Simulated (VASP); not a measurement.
# A metal, barrier and metal stack: Cu/graphene/Cu

Wanted: work functions of both faces and the states inside the barrier.

Method: PBE; plane waves and PAW (Cu, C), in VASP 6.6.1.

Most raw output is cut from this account.

**1. Starting point**

The cell holds 14 atoms: 8 Cu and 6 C. Its edges and angles: a = 2.460 Å, b = 2.460 Å, c = 41.441 Å, α = 90.0°, β = 90.0°, γ = 120.0°. It derives from  (Cu/graphene/Cu). Vacuum lies along c.

As a file:

```cif
data_structure
_symmetry_space_group_name_H-M 'P 1'
_symmetry_Int_Tables_number 1
_cell_length_a 2.4600
_cell_length_b 2.4600
_cell_length_c 41.4409
_cell_angle_alpha 90.000
_cell_angle_beta 90.000
_cell_angle_gamma 120.000
_cell_volume 217.19
loop_
_atom_site_label
_atom_site_type_symbol
_atom_site_fract_x
_atom_site_fract_y
_atom_site_fract_z
_atom_site_occupancy
Cu1 Cu 0.00000 0.00000 0.19305 1
Cu2 Cu 0.33333 0.66667 0.24509 1
Cu3 Cu 0.66667 0.33333 0.29714 1
Cu4 Cu 0.00000 0.00000 0.34918 1
Cu5 Cu 0.00000 0.00000 0.65082 1
Cu6 Cu 0.33333 0.66667 0.70286 1
Cu7 Cu 0.66667 0.33333 0.75491 1
Cu8 Cu 0.00000 0.00000 0.80695 1
C9 C 0.00000 0.00000 0.41916 1
C10 C 0.33333 0.66667 0.41916 1
C11 C 0.00000 0.00000 0.50000 1
C12 C 0.66667 0.33333 0.50000 1
C13 C 0.00000 0.00000 0.58084 1
C14 C 0.33333 0.66667 0.58084 1
```

**2. Surface relaxation**

All atoms relax at the fixed cell.

Input file INCAR:

```
SYSTEM = Cu4C3
PREC = Normal
ENCUT = 400
EDIFF = 1E-05
NELM = 120
ISMEAR = -1
SIGMA = 0.1
LREAL = Auto
ALGO = Fast
GGA = PE
NBANDS = 70
LASPH = .TRUE.
LORBIT = 11
LWAVE = .FALSE.
LCHARG = .FALSE.
KPAR = 4
IBRION = 2
NSW = 60
ISIF = 2
EDIFFG = -0.03
POTIM = 0.4
MAXMIX = 40
IDIPOL = 3
LDIPOL = .TRUE.
DIPOL = 0.5 0.5 0.5
```

Input file POSCAR:

```
Cu4C3
1.0
    2.4600000000      0.0000000000      0.0000000000
   -1.2300000000      2.1304224933      0.0000000000
    0.0000000000      0.0000000000     41.4409283929
Cu C
8 6
Direct
    0.0000000000      0.0000000000      0.1930458682
    0.3333333300      0.6666666700      0.2450915506
    0.6666666700      0.3333333300      0.2971372330
    0.0000000000      0.0000000000      0.3491829155
    0.0000000000      0.0000000000      0.6508170845
    0.3333333300      0.6666666700      0.7028627670
    0.6666666700      0.3333333300      0.7549084494
    0.0000000000      0.0000000000      0.8069541318
    0.0000000000      0.0000000000      0.4191620427
    0.3333333300      0.6666666700      0.4191620427
    0.0000000000      0.0000000000      0.5000000000
    0.6666666700      0.3333333300      0.5000000000
    0.0000000000      0.0000000000      0.5808379573
    0.3333333300      0.6666666700      0.5808379573
```

Input file KPOINTS:

```
Automatic mesh
0
Gamma
12 12 1
0 0 0
```

Potentials, in the order of the species: Cu and C (PBE family, release 64).

Launch:

```bash
$ mpirun -np 4 vasp_std
```

Wall time 18 min (4 MPI ranks of AMD EPYC 7R43, shared host); peak memory 1.1 GiB.

Relaxation path (22 of 60):

| step | energy less that of the first step (eV) | largest force (eV/Å) |
| --- | --- | --- |
| 1 | 0.0000 | 0.2996 |
| 4 | -0.0125 | 0.3688 |
| 7 | -0.0311 | 0.1685 |
| 9 | -0.0411 | 0.1393 |
| 12 | -0.0461 | 0.1330 |
| 15 | -0.0512 | 0.1574 |
| 18 | -0.0609 | 0.1672 |
| 21 | -0.0827 | 0.1599 |
| 23 | -0.0861 | 0.3288 |
| 26 | -0.0915 | 0.1171 |
| 29 | -0.0984 | 0.0900 |
| 32 | -0.1062 | 0.1103 |
| 35 | -0.1091 | 0.2022 |
| 38 | -0.1160 | 0.2996 |
| 40 | -0.1273 | 0.1409 |
| 43 | -0.1337 | 0.1309 |
| 46 | -0.1401 | 0.0997 |
| 49 | -0.1430 | 0.0859 |
| 52 | -0.1467 | 0.1399 |
| 54 | -0.1501 | 0.1126 |
| 57 | -0.1549 | 0.1301 |
| 60 | -0.1639 | 0.1943 |

The atoms that moved most (Å):

| atom | dx | dy | dz | length |
| --- | --- | --- | --- | --- |
| Cu6 | 0.000 | 0.000 | 0.616 | 0.616 |
| Cu5 | 0.000 | 0.000 | 0.612 | 0.612 |
| Cu4 | 0.000 | 0.000 | -0.611 | 0.611 |
| Cu7 | 0.000 | 0.000 | 0.597 | 0.597 |
| Cu2 | 0.000 | 0.000 | -0.592 | 0.592 |
| Cu3 | 0.000 | 0.000 | -0.591 | 0.591 |
| Cu8 | 0.000 | 0.000 | 0.566 | 0.566 |
| Cu1 | 0.000 | 0.000 | -0.553 | 0.553 |

Final coordinates:

```cif
data_structure
_symmetry_space_group_name_H-M 'P 1'
_symmetry_Int_Tables_number 1
_cell_length_a 2.4600
_cell_length_b 2.4600
_cell_length_c 41.4409
_cell_angle_alpha 90.000
_cell_angle_beta 90.000
_cell_angle_gamma 120.000
_cell_volume 217.19
loop_
_atom_site_label
_atom_site_type_symbol
_atom_site_fract_x
_atom_site_fract_y
_atom_site_fract_z
_atom_site_occupancy
Cu1 Cu 0.00000 0.00000 0.17970 1
Cu2 Cu 0.33333 0.66667 0.23081 1
Cu3 Cu 0.66667 0.33333 0.28288 1
Cu4 Cu 0.00000 0.00000 0.33444 1
Cu5 Cu 0.00000 0.00000 0.66557 1
Cu6 Cu 0.33333 0.66667 0.71772 1
Cu7 Cu 0.66667 0.33333 0.76932 1
Cu8 Cu 0.00000 0.00000 0.82060 1
C9 C 0.00000 0.00000 0.41479 1
C10 C 0.33333 0.66667 0.41480 1
C11 C 0.00000 0.00000 0.49955 1
C12 C 0.66667 0.33333 0.49948 1
C13 C 0.00000 0.00000 0.58530 1
C14 C 0.33333 0.66667 0.58504 1
```

The run used up its steps with a largest force of 0.19 eV/Å at its last finished step, so it is continued.

**3. Going on with the relaxation**

The relaxation goes on from its last finished geometry.

Changes to INCAR since step 2:

```diff
@@ -20,3 +20,3 @@
 EDIFFG = -0.03
-POTIM = 0.4
+POTIM = 0.25
 MAXMIX = 40
```

Input file POSCAR:

```
Cu4C3
1.0
    2.4600000000      0.0000000000      0.0000000000
   -1.2300000000      2.1304224933      0.0000000000
    0.0000000000      0.0000000000     41.4409283929
Cu C
8 6
Direct
    0.0000000000      0.0000000000      0.1796962061
    0.3333333300      0.6666666700      0.2308056863
    0.6666666700      0.3333333300      0.2828833463
    0.0000000000      0.0000000000      0.3344372849
    0.0000000000      0.0000000000      0.6655748203
    0.3333333300      0.6666666700      0.7177161229
    0.6666666700      0.3333333300      0.7693168541
    0.0000000000      0.0000000000      0.8206023427
    0.0000000000      0.0000000000      0.4147878176
    0.3333333300      0.6666666700      0.4148003901
    0.0000000000      0.0000000000      0.4995539182
    0.6666666700      0.3333333300      0.4994785128
    0.0000000000      0.0000000000      0.5853026044
    0.3333333300      0.6666666700      0.5850440930
```

KPOINTS is that of step 2.

Launch:

```bash
$ mpirun -np 4 vasp_std
```

Run time: 12 min. Hardware: 4 MPI ranks; peak memory 1 GiB.

The run keeps the 6 symmetry operations of its start, so it cannot find a distortion of lower symmetry.

The steps of the relaxation (22 of 43):

| step | energy less that of the first step (eV) | largest force (eV/Å) |
| --- | --- | --- |
| 1 | 0.0000 | 0.1956 |
| 3 | -0.0041 | 0.0959 |
| 5 | -0.0044 | 0.1414 |
| 7 | -0.0064 | 0.0535 |
| 9 | -0.0067 | 0.0617 |
| 11 | -0.0067 | 0.0559 |
| 13 | -0.0071 | 0.0372 |
| 15 | -0.0078 | 0.0863 |
| 17 | -0.0079 | 0.0677 |
| 19 | -0.0079 | 0.0642 |
| 21 | -0.0093 | 0.0696 |
| 23 | -0.0113 | 0.0887 |
| 25 | -0.0138 | 0.0429 |
| 27 | -0.0120 | 0.0573 |
| 29 | -0.0120 | 0.0604 |
| 31 | -0.0132 | 0.0653 |
| 33 | -0.0133 | 0.3057 |
| 35 | -0.0117 | 0.3719 |
| 37 | -0.0126 | 0.3199 |
| 39 | -0.0140 | 0.3212 |
| 41 | -0.0175 | 0.0380 |
| 43 | -0.0178 | 0.0261 |

The atoms that moved most (Å):

| atom | dx | dy | dz | length |
| --- | --- | --- | --- | --- |
| Cu5 | 0.000 | 0.000 | 0.093 | 0.093 |
| Cu8 | 0.000 | 0.000 | 0.086 | 0.086 |
| Cu3 | 0.000 | 0.000 | -0.082 | 0.082 |
| Cu1 | 0.000 | 0.000 | -0.082 | 0.082 |
| Cu4 | 0.000 | 0.000 | -0.079 | 0.079 |
| Cu6 | 0.000 | 0.000 | 0.073 | 0.073 |
| Cu7 | 0.000 | 0.000 | 0.067 | 0.067 |
| Cu2 | 0.000 | 0.000 | -0.056 | 0.056 |

Final coordinates:

```xyz
14
Lattice="2.4600 0.0000 0.0000 -1.2300 2.1304 0.0000 0.0000 0.0000 41.4409" Properties=species:S:1:pos:R:3
Cu    0.0000    0.0000    7.3646
Cu    0.0000    1.4203    9.5089
Cu    1.2300    0.7101   11.6407
Cu    0.0000    0.0000   13.7801
Cu    0.0000    0.0000   27.6752
Cu    0.0000    1.4203   29.8160
Cu    1.2300    0.7101   31.9485
Cu    0.0000    0.0000   34.0929
C     0.0000    0.0000   17.2293
C     0.0000    1.4203   17.2292
C     0.0000    0.0000   20.6984
C     1.2300    0.7101   20.6995
C     0.0000    0.0000   24.2014
C     0.0000    1.4203   24.2018
```

Numbers from this step:

| Item | Value |
| --- | --- |
| electronic cycles | 290 |
| electrons | 112 |
| free energy (TOTEN) | -83.2067 eV |
| energy at zero smearing | -83.1564 eV |
| Fermi energy | 2.955 eV |
| metallic | yes |
| dipole moment | 0, 0, 2.00e-5 e·Å |

The run ended after 43 ionic steps, 0.018 eV below its first step, once the forces on the free atoms met EDIFFG = -0.03.

**4. Vacuum level and density of states**

A static run writes the electrostatic potential without exchange and correlation (LVHAR), which is flat in the vacuum and gives the level to count from. The dipole correction cancels the field that unlike faces would set up across the vacuum.

Input file INCAR:

```
SYSTEM = Cu4C3
PREC = Normal
ENCUT = 400
EDIFF = 1E-06
NELM = 120
ISMEAR = -1
SIGMA = 0.1
LREAL = Auto
ALGO = Fast
GGA = PE
NBANDS = 88
LASPH = .TRUE.
LORBIT = 11
LWAVE = .FALSE.
LCHARG = .TRUE.
IDIPOL = 3
LDIPOL = .TRUE.
DIPOL = 0.5 0.5 0.5
LVHAR = .TRUE.
LVACPOTAV = .TRUE.
LELF = .TRUE.
NEDOS = 1500
```

Input file POSCAR:

```
Cu4C3
1.0
    2.4600000000      0.0000000000      0.0000000000
   -1.2300000000      2.1304224933      0.0000000000
    0.0000000000      0.0000000000     41.4409283929
Cu C
8 6
Direct
    0.0000000000      0.0000000000      0.1777133270
    0.3333333300      0.6666666700      0.2294567361
    0.6666666700      0.3333333300      0.2808976032
    0.0000000000      0.0000000000      0.3325246989
    0.0000000000      0.0000000000      0.6678232991
    0.3333333300      0.6666666700      0.7194815867
    0.6666666700      0.3333333300      0.7709412672
    0.0000000000      0.0000000000      0.8226859357
    0.0000000000      0.0000000000      0.4157552919
    0.3333333300      0.6666666700      0.4157540777
    0.0000000000      0.0000000000      0.4994673262
    0.6666666700      0.3333333300      0.4994938507
    0.0000000000      0.0000000000      0.5839984172
    0.3333333300      0.6666666700      0.5840065820
```

KPOINTS is that of step 3.

Launch:

```bash
$ mpirun -np 4 vasp_std
```

Run time: 2.1 min. Hardware: 4 MPI ranks; peak memory 0.48 GiB; 8.3 min of CPU time.

This step gave:

```yaml
electronic_cycles: 49
dos_at_the_fermi_level: 3.202 states/eV/cell
dipole_moment: 0, 0, 5.30e-5 e·Å
vacuum_levels: 7.840, 7.839 eV
work_functions_of_the_upper_and_lower_face: 4.885, 4.884 eV
```

The density of states has structure finer than the step of the table below, so its rows give means over 1 eV, whole bins alone (the curve runs from -12.0 to 7.95 eV). Peaks (eV: height): total -3.0: 30.6, -1.9: 34.2, 6.6: 6.66; Cu s -6.6: 0.841, -5.6: 1.05, -5.1: 1.04, 6.6: 0.866; Cu p 2.6: 1.45, 3.8: 1.04, 6.6: 1.27, 7.6: 0.961; Cu d -1.9: 32.3; C s -10.6: 0.556, -9.6: 0.546, -8.5: 0.313, -6.5: 0.240.

Means over bins of 0.077 eV. Density of states against energy, zero at the Fermi level; means over each step; values in states/eV/cell:

| energy (eV) | total | Cu s | Cu p | Cu d | C s | C p |
| --- | --- | --- | --- | --- | --- | --- |
| -11 | 0.970 | 0 | 0 | 0 | 0.303 | 0.401 |
| -10 | 1.13 | 0.00751 | 2.0e-4 | 0 | 0.235 | 0.571 |
| -9 | 1.29 | 0.221 | 0.0168 | 0.00144 | 0.171 | 0.489 |
| -8 | 2.54 | 0.393 | 0.0631 | 0.0175 | 0.196 | 1.04 |
| -7 | 3.42 | 0.502 | 0.136 | 0.0837 | 0.107 | 1.42 |
| -6 | 4.66 | 0.696 | 0.247 | 0.547 | 0.0762 | 1.61 |
| -5 | 10.1 | 0.891 | 0.444 | 5.31 | 0.0508 | 1.27 |
| -4 | 17.7 | 0.253 | 0.574 | 13.7 | 0.0115 | 1.03 |
| -3 | 27.5 | 0.227 | 0.689 | 23.4 | 0.00217 | 0.813 |
| -2 | 28.9 | 0.182 | 0.302 | 26.6 | 0.00103 | 0.500 |
| -1 | 4.63 | 0.280 | 0.322 | 3.19 | 7.3e-4 | 0.191 |
| 0 | 2.75 | 0.296 | 0.550 | 1.07 | 0.00120 | 0.0877 |
| 1 | 2.87 | 0.236 | 0.610 | 0.681 | 0.00139 | 0.328 |
| 2 | 3.47 | 0.226 | 0.788 | 0.633 | 0.00137 | 0.506 |
| 3 | 2.38 | 0.111 | 0.565 | 0.345 | 8.8e-4 | 0.430 |
| 4 | 2.49 | 0.0919 | 0.600 | 0.370 | 0.00228 | 0.384 |
| 5 | 2.85 | 0.396 | 0.374 | 0.468 | 0.0128 | 0.259 |
| 6 | 3.91 | 0.576 | 0.470 | 0.526 | 0.0156 | 0.406 |
| 7 | 4.69 | 0.462 | 0.799 | 0.589 | 0.0941 | 0.253 |

The planar average of the electrostatic potential oscillates, so the rows of the table below give means over windows of 2 Å about each position, cut where the curve ends. Its maxima inside the range that stand out by 2 % of the span (Å: eV): 8.4: 0.311, 10.6: 0.280, 12.7: 0.329, 15.6: 3.91, 18.9: 3.88, 22.5: 3.90, 25.9: 3.93, 28.7: 0.318, 30.9: 0.291, 33.1: 0.343. Its minima: 7.4: -16.6, 9.5: -16.7, 11.6: -16.8, 13.8: -16.6, 17.2: -21.1, 20.6: -21.1, 24.3: -21.1, 27.6: -16.6, 29.8: -16.8, 32.0: -16.8, 34.1: -16.5.

Zero at the Fermi level. Table of planar average of the electrostatic potential by height; means over each step:

| height (Å) | planar average of the electrostatic potential (eV) |
| --- | --- |
| 0 | 4.88 |
| 2 | 4.88 |
| 4 | 4.86 |
| 6 | 1.19 |
| 8 | -8.03 |
| 10 | -8.43 |
| 12 | -8.61 |
| 14 | -8.31 |
| 16 | -0.570 |
| 18 | -6.18 |
| 20 | -7.01 |
| 22 | 0.272 |
| 24 | -9.96 |
| 26 | 2.29 |
| 28 | -8.52 |
| 30 | -8.86 |
| 32 | -8.92 |
| 34 | -8.66 |
| 36 | 4.04 |
| 38 | 4.88 |
| 40 | 4.89 |

Density of states in the PAW spheres, an atom over height of the layer and energy from the Fermi level.

Ten even steps from '0' (0.01 states/eV) to '9' (4.33 states/eV), each cell a mean:
```
00000000000
00000000000
00000000000
00000000000
11110001111
54450005445
97790009779
86680008668
76670007667
76670007667
56650005665
34430003443
24420002442
13320002331
02210001220
01100000110
00000000000
00000000000
00000000000
00000000000
00000000000
00000000000
```
Columns: height of the layer (Å) from 7.4 to 34.1 (not evenly spaced); rows upwards: energy from the Fermi level (eV) from -7.9 to 0.5.

Valence density in the ca plane at fractional y = 0.000, with atoms of Cu and C within 0.2 Å of it. It is the smooth field of the valence electrons, not physical close to the nuclei.

Values in e/Å³, 5 rows by 16 columns, each cell a mean:
```
 5  0  0  0  0  1  7  1  0  1  1  0  0  2  0  0
 1  0  1  0  1  0  1  0  0  1  1  0  0  1  0  0
 0  0  1  0  1  0  0  0  0  1  1  0  0  1  0  0
 2  0  0  0  0  0  2  0  0  1  1  0  0  1  0  0
 7  0  0  0  0  1 10  1  0  1  1  0  0  2  0  0
```
Columns run along c (16.0 Å, from fractional 0.18 to 0.57 of the cell), rows up along a (2.5 Å). Atoms in or near the plane, at fractional coordinates: Cu at (0.33, 0.00), C at (0.42, 0.00), C at (0.50, 0.00).

Electrostatic potential energy in the ca plane at fractional y = 0.000, with atoms of Cu and C within 0.2 Å of it. With pseudopotentials it is smooth inside the atoms' cores, unlike the true potential.

Values in eV, 5 rows by 16 columns, each cell a mean:
```
-29   3   2   4   2  -4 -37  -6   6 -18 -18   6   1 -33   2   6
 -7  -1  -9   1 -10   2 -11   3   6  -2  -2   6   4  -7   4   6
  2  -3 -15  -1 -17   3   1   5   7  -1  -1   7   4  -4   5   6
-16   1  -3   3  -4   0 -23   0   6  -7  -7   6   3 -15   4   6
-33   3   3   5   3  -6 -42  -8   6 -20 -19   6  -1 -32   0   6
```
Columns run along c (16.0 Å, from fractional 0.18 to 0.57 of the cell; values clipped at the 3rd and 97th percentile), rows up along a (2.5 Å). Atoms in or near the plane, at fractional coordinates: Cu at (0.33, 0.00), C at (0.42, 0.00), C at (0.50, 0.00).

ELF in the ca plane at fractional y = 0.000, with atoms of Cu and C within 0.2 Å of it. It is the smooth field of the valence electrons, not physical close to the nuclei.

Values, 5 rows by 16 columns, each cell a mean:
```
0.49 0.14 0.59 0.57 0.17 0.43 0.53 0.46 0.08 0.10 0.11 0.24 0.23 0.24 0.24 0.20
0.40 0.08 0.61 0.65 0.12 0.33 0.73 0.37 0.09 0.20 0.20 0.21 0.20 0.22 0.20 0.21
0.33 0.07 0.50 0.53 0.09 0.26 0.59 0.31 0.11 0.25 0.23 0.20 0.19 0.21 0.19 0.22
0.45 0.11 0.67 0.69 0.14 0.40 0.75 0.41 0.08 0.16 0.17 0.21 0.21 0.22 0.21 0.21
0.50 0.14 0.47 0.44 0.19 0.43 0.30 0.48 0.10 0.08 0.09 0.26 0.27 0.25 0.28 0.20
```
Columns run along c (16.0 Å, from fractional 0.43 to 0.82 of the cell), rows up along a (2.5 Å). Atoms in or near the plane, at fractional coordinates: Cu at (0.67, 0.00), C at (0.50, 0.00), C at (0.58, 0.00).

The map of layer states is cut here 0.5 eV above the Fermi level, so it leaves out the states above that.

The vacuum level lies 4.89 eV above the Fermi level at the upper face; both faces agree, as the slab has next to no dipole.

The program found no field-free point at its default tolerance, and its printed vacuum level lies off the flat part of the planar average, by -0.02 eV at the upper face; the levels here are read from the flat part.

On this mesh the fine structure of the density of states is sampling noise, and high empty states may be cut by the number of bands.

**5. Derived quantities**

This step: slab, PBE; plane waves and PAW (VASP 6.6.1).

Derived from the runs above.

**6. Results**

```
work function of the clean slab : 4.89 eV
work function of the lower face : 4.88 eV
```

In words: The work function is 4.89 eV at both faces. At the Fermi level the layers hold between 0.016 and 0.29 states/eV an atom; the least lies at a height of 20.7 Å. The atom that ends on top (Cu) moved outwards by 0.65 Å, counted from the mean of all atoms. The cell in the plane was kept as given and was not relaxed here.

[Lines on the potential files, build, host, timing and source positions are cut from VASP's logs without a mark.]

[Logs are printed without paths, hosts, clocks, repeated set-up lines and the standing remarks that a program may print on its own settings, such as how far it seeks lower states.]

[Hosts, paths, dates, database ids (printed as entryN), source tags and the programs' standing remarks are cut or masked in the printed files.]

[Runs that stopped without an error message from VASP are left out.]

[In band tables of VASP the shares of atoms and orbitals are scaled to a sum of 1 inside the atoms' spheres.]
